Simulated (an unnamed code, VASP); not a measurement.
# TaN (TaN(310) slab): VASP beside the unnamed code, part 2 of 2

Aim: how closely do two programs agree when they are given the same cell, functional and k mesh? Of the first pair: The structure shown is the start of the unnamed-code relaxation below; VASP solves that cell, so the two are compared at the walk's first step.

VASP 6.6.1 and the unnamed code.

So far. Step 4 (Comparison): The forces differ by 8.9 meV/Å r.m.s., which is 1.3 % of the r.m.s. force of 0.662 eV/Å (both taken over all components). Where the cell holds vacuum, a pressure given here is an average over it and none of the material. Step 5 (unnamed code: relaxation, PBE): This is the run of step 2 again, met here at its other cell.

**6. VASP: single point, PBE, relaxed atoms in a fixed cell, pair 2**

Level of this step: PBE; plane waves and PAW (N, Ta_pv) (VASP).

The same cell, functional, mesh and smearing now go to VASP, with its own data sets.

File INCAR:

```
SYSTEM = TaN
PREC = Accurate
ENCUT = 520
EDIFF = 1E-06
NELM = 120
ISMEAR = -1
SIGMA = 0.1
LREAL = Auto
ALGO = Normal
GGA = PE
NBANDS = 172
LASPH = .TRUE.
LORBIT = 11
LWAVE = .FALSE.
LCHARG = .FALSE.
ISIF = 2
GGA_COMPAT = .FALSE.
KPAR = 4
```

File POSCAR:

```
TaN
1.0
    4.4200000000      0.0000000000      0.0000000000
    0.0000000000      6.9886300000      0.0000000000
    0.0000000000      0.0000000000     26.8806800000
N Ta
18 18
Direct
    0.0000000000      0.9344100000      0.2793000000
    0.5000000000      0.2372900000      0.2906900000
    0.0000000000      0.5082500000      0.3225100000
    0.5000000000      0.8006500000      0.3584800000
    0.0000000000      0.1005700000      0.3859800000
    0.5000000000      0.4051100000      0.4124300000
    0.0000000000      0.7252200000      0.4287500000
    0.5000000000      0.0106600000      0.4559300000
    0.0000000000      0.3135200000      0.4846400000
    0.5000000000      0.5864800000      0.5153600000
    0.0000000000      0.8893400000      0.5440700000
    0.5000000000      0.1747800000      0.5712500000
    0.0000000000      0.4948900000      0.5875700000
    0.5000000000      0.7994300000      0.6140200000
    0.0000000000      0.0993500000      0.6415200000
    0.5000000000      0.3917500000      0.6774900000
    0.0000000000      0.6627100000      0.7093100000
    0.5000000000      0.9655900000      0.7207000000
    0.5000000000      0.9385600000      0.2888900000
    0.0000000000      0.2101900000      0.3122400000
    0.5000000000      0.4867400000      0.3322300000
    0.0000000000      0.7810700000      0.3484200000
    0.5000000000      0.1138900000      0.3795800000
    0.0000000000      0.4161500000      0.4062400000
    0.5000000000      0.7059100000      0.4369100000
    0.0000000000      0.0074800000      0.4659200000
    0.5000000000      0.2873800000      0.4933400000
    0.0000000000      0.6126200000      0.5066600000
    0.5000000000      0.8925200000      0.5340800000
    0.0000000000      0.1940900000      0.5630900000
    0.5000000000      0.4838500000      0.5937600000
    0.0000000000      0.7861100000      0.6204200000
    0.5000000000      0.1189300000      0.6515800000
    0.0000000000      0.4132600000      0.6677700000
    0.5000000000      0.6898100000      0.6877600000
    0.0000000000      0.9614400000      0.7111100000
```

File KPOINTS:

```
Automatic mesh
0
Gamma
5 3 1
0 0 0
```

Potentials, in the order of the species: N and Ta_pv (PBE family, release 64).

Run with:

```sh
> mpirun -np 4 vasp_std
```

Output:

```text
[... set-up lines as in an earlier step ...]
 entering main loop
       N       E                     dE             d eps       ncg     rms          rms(c)
DAV:   1     0.300413465738E+04    0.30041E+04   -0.15860E+05  2440   0.158E+03
DAV:   2    -0.186782655349E+03   -0.31909E+04   -0.31168E+04  2416   0.450E+02
DAV:   3    -0.434306605097E+03   -0.24752E+03   -0.24289E+03  2640   0.115E+02
DAV:   4    -0.445121092915E+03   -0.10814E+02   -0.10642E+02  2496   0.232E+01
[...]
DAV:  29    -0.389444962405E+03   -0.87865E-05   -0.65929E-07  1512   0.759E-04    0.337E-04
DAV:  30    -0.389444964436E+03   -0.20312E-05   -0.12186E-07  1400   0.505E-04    0.163E-04
DAV:  31    -0.389444965152E+03   -0.71643E-06   -0.53909E-08  1288   0.314E-04
   1 F= -.38944497E+03 E0= -.38922556E+03  d E =-.438810E+00
```

Parts of OUTCAR (step 6):

```text
  Total      -36.5657089      2.0225731      1.4965783      0.0000000      0.0122004      0.0000000
  in kB      -70.5553598      3.9026558      2.8877225      0.0000000      0.0235413      0.0000000
  external PRESSURE =     -21.2549938 kB  Pullay stress =       0.0000000 kB

 POSITION                                       TOTAL-FORCE (eV/Angst)
 -----------------------------------------------------------------------------------
      0.00000      6.53025      7.50777         0.000000     -0.014250     -0.040977
      2.21000      1.65833      7.81394         0.000000      0.011118     -0.029015
      0.00000      3.55197      8.66929         0.000000     -0.004167     -0.026261
      2.21000      5.59545      9.63619         0.000000     -0.008687      0.006381
      0.00000      0.70285     10.37540         0.000000     -0.009305     -0.003828
      2.21000      2.83116     11.08640         0.000000      0.003536      0.000024
      0.00000      5.06829     11.52509         0.000000     -0.010701      0.000140
      2.21000      0.07450     12.25571         0.000000      0.008456      0.010908
      0.00000      2.19108     13.02745         0.000000     -0.003765     -0.010810
      2.21000      4.09869     13.85323         0.000000      0.003765      0.010810
      0.00000      6.21527     14.62497         0.000000     -0.008456     -0.010908
      2.21000      1.22147     15.35559         0.000000      0.010701     -0.000140
      0.00000      3.45860     15.79428         0.000000     -0.003536     -0.000024
      2.21000      5.58692     16.50528         0.000000      0.009305      0.003828
[...]
-----------------------------------------------------------------------------------
    total drift:                                0.000000     -0.000010      0.000101

  FREE ENERGIE OF THE ION-ELECTRON SYSTEM (eV)
  ---------------------------------------------------
  free  energy   TOTEN  =      -389.4449651524 eV

  energy  without entropy=     -389.0061549659  energy(sigma->0) =     -389.22556006

[... 1 part as in an earlier step ...]

[... 1 further part left out ...]
[key lines of the parts left out:]
E-fermi :   2.2220
```

**7. Comparison**

What differs besides the data sets and the points named for the pairs above, as far as they apply: the data sets hold 324 valence electrons in the unnamed code (on its default PAW (the set named soft_2) files) and 288 in VASP. Total energies have different zeros and are not compared.

The largest component of a force difference here is 44 meV/Å. Where the cell holds vacuum, a pressure given here is an average over it and none of the material.

**8. Results**

| Quantity | Value |
| --- | --- |
| r.m.s. force difference (single point, PBE, start cell, pair 1) | 1.3 % of the r.m.s. force |
| r.m.s. force difference (single point, PBE, relaxed atoms in a fixed cell, pair 2) | 11 meV/Å |

In words: The r.m.s. force difference is 11 meV/Å (single point, PBE, relaxed atoms in a fixed cell, pair 2), at about the 12 meV/Å picked in this series as the mark of a large difference. The data sets hold unlike numbers of valence electrons (324 in the unnamed code and 288 in VASP), so part of the differences may come from the potentials. How closely two codes agree says nothing of how well the functional describes the real material.

[Lines on the potential files, build, host, timing and source positions are cut from VASP's logs without a mark.]

[Logs are printed without paths, hosts, clocks, repeated set-up lines and the standing remarks that a program may print on its own settings, such as how far it seeks lower states.]

[Hosts, paths, dates, database ids (printed as entryN), source tags and the programs' standing remarks are cut or masked in the printed files.]

[VASP runs that did not converge can be left out without a line of their own.]
